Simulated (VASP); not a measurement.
An input for the unnamed code (written as the equivalent of a VASP run, and not itself run):

Unnamed-code input:
```yaml
crystal:
  lattice:
    - [0.0000000, 2.5637095, 2.5637095]
    - [2.5134406, 0.0000000, 2.5637095]
    - [2.5134406, 2.5637095, 0.0000000]
  atoms:
    - { symbol: Pb, position: [1.0000000, 0.0000000, 0.0000000] }
kpoints:
  mp_grid: { grid: [12, 12, 12] }
hamiltonian:
  xc: pbe
  pseudopotentials: { kind: paw }
scf:
  occupations: { method: methfessel_paxton, width: 0.1 }
  max_iter: 100
output: { forces: true, stress: true, eigenvalues: true }
```

Question: Write the VASP files for the same calculation (PBE).

Answer: One answer among several that fit: 
**POSCAR**
```
Pb
3.6256330
  0.0000000000   0.7071067202   0.7071067202
  0.6932418826   0.0000000000   0.7071067202
  0.6932418826   0.7071067202   0.0000000000
Pb
1
direct
  1.0000000000   0.0000000000   0.0000000000
```

**KPOINTS**
```
Automatic mesh
0
Gamma
12 12 12
0 0 0
```

INCAR:
```
ALGO=Normal
EDIFF=1E-7
ENCUT=480
GGA=PE
ISIF=2
ISMEAR=1
LASPH=T
LCHARG=F
LMAXMIX=4
LREAL=F
LWAVE=F
NELM=100
PREC=Accurate
SIGMA=0.1
SYSTEM=Pb
```

POTCAR, in this order: Pb_d (PBE.64 set). Program: vasp_std.

Limits of the translation: each code has its own PAW files, so the cut-off isn't converted (ENCUT is set for VASP's; basis.ecutwfc is left out, and the unnamed code then takes the one that its files recommend); the unnamed code stops its SCF on the density residual and VASP on the energy change (EDIFF).

The compound is Pb in the fcc structure. This cell was strained or had an atom moved on purpose.
